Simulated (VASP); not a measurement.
These are SCAN meta-GGA, VASP's PBE PAW potentials (set 64) (plane waves; VASP 6.6.1) values and carry that method's errors.

Input for VASP

### POSCAR
```
Se
1.0
  2.2047339075  -3.8187111305   0.0000000000
  2.2047339075   3.8187111305   0.0000000000
  0.0000000000   0.0000000000   5.0180133321
Se
3
Cartesian
  0.4885546564   0.8462014839   3.3453438941
  3.4323585022   0.0000000000   0.0000000000
  0.4885546564  -0.8462014839   1.6726694380
```

**INCAR**
```
SYSTEM=Se
PREC=Accurate; ENCUT=520; LREAL=F
LASPH=T
EDIFF=1E-6; NELM=100; ALGO=Normal
LMAXMIX=4; LMIXTAU=T
ISMEAR=0; SIGMA=0.05
METAGGA=SCAN
IBRION=2; NSW=60; ISIF=3
EDIFFG=-0.02
LWAVE=F; LCHARG=F
```

File KPOINTS:
```
kpoints
0
Gamma
5 5 4
0 0 0
```

POTCAR, in this order: Se (PBE.64 set). Program: vasp_std.

Problem. What does the run give for the energy per atom (σ→0)?

Solution. 
```json
{
  "energy per atom (σ→0)": "-20.083 eV/atom"
}
```

OSZICAR:
```
...
DAV:  16    -0.602498233966E+02   -0.14224E-03   -0.45512E-04   452   0.327E-01    0.395E-02
DAV:  17    -0.602499312031E+02   -0.10781E-03   -0.53346E-04   442   0.309E-01    0.166E-02
DAV:  18    -0.602498788448E+02    0.52358E-04   -0.88989E-05   472   0.132E-01    0.249E-02
DAV:  19    -0.602498513703E+02    0.27475E-04   -0.48567E-05   467   0.724E-02    0.932E-03
DAV:  20    -0.602498478267E+02    0.35436E-05   -0.72952E-06   477   0.356E-02    0.146E-03
DAV:  21    -0.602498489773E+02   -0.11506E-05   -0.40554E-06   457   0.301E-02    0.470E-04
DAV:  22    -0.602498496069E+02   -0.62955E-06   -0.18162E-07   251   0.614E-03
   1 F= -.60249850E+02 E0= -.60249850E+02  d E =-.602498E+02
```

The compound is Se in the trig structure. It was relaxed first. The start is the result of an earlier pass.
